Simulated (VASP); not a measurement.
Data:

```
KLaS2
1.0
    2.12197     1.22512     7.23409
   -2.12197     1.22512     7.23409
    0.00000    -2.45024     7.23409
K La S
1 1 2
Direct
  0.50000   0.50000   0.50000
  0.00000   0.00000   0.00000
  0.73643   0.73643   0.73643
  0.26357   0.26357   0.26357
```

All values below come from PBEsol GGA, VASP's PBE PAW potentials (set 64) (plane waves; VASP). Run with 400 eV cut-off, 8×8×8 Γ-centred mesh, Gaussian smearing of 0.010 eV, potentials K_sv La S.

Q: Estimate the energy per atom (σ→0), band gap (on the k-mesh) with the smallest direct gap where there is one.

A: 
```
Quantity                                     Result
-----------------------------------  --------------
band gap (on the k-mesh)                    2.54 eV
smallest direct gap (on the k-mesh)         2.76 eV
energy per atom (σ→0)                -5.727 eV/atom
```

The structure comes from a computed database's KLaS2 entry (R-3m); how it stands against other phases isn't given here. It was relaxed first.
